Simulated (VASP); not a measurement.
```
O2Si
1.0
    5.06343     0.00000     0.00000
   -2.53171     4.38506     0.00000
    0.00000     0.00000     5.54255
Si O
3 6
Direct
  0.00000   0.50000   0.66667
  0.50000   0.00000   0.00000
  0.50000   0.50000   0.33333
  0.79145   0.58291   0.50000
  0.20855   0.79145   0.83333
  0.41709   0.20855   0.16667
  0.20855   0.41709   0.50000
  0.79145   0.20855   0.83333
  0.58291   0.79145   0.16667
```

Computed with r2SCAN meta-GGA, VASP's PBE PAW potentials (set 64) (plane waves; VASP 6.6.1). Settings: 520 eV cut-off, 6×6×5 Γ-centred mesh, tetrahedra with Blöchl corrections, potentials Si O.

Question: The job: SiO$_{2}$ (space group P6_222), 9 atoms, r2SCAN, static run, 520 eV, 6×6×5 Γ-centred mesh, plus bands along a high-symmetry path (9 segments of 6 k-points each). Roughly how much core time does it take on a busy server core?

Answer: About 6 core-minutes (one run on a shared machine, a rough figure). That includes the band path. The mesh had 21 irreducible k-points, and the run had 29 bands, up to 3339 plane waves and 24 electronic steps.

The structure comes from a computed database's SiO2 entry (P6_222); how it stands against other phases isn't given here. It was relaxed first.
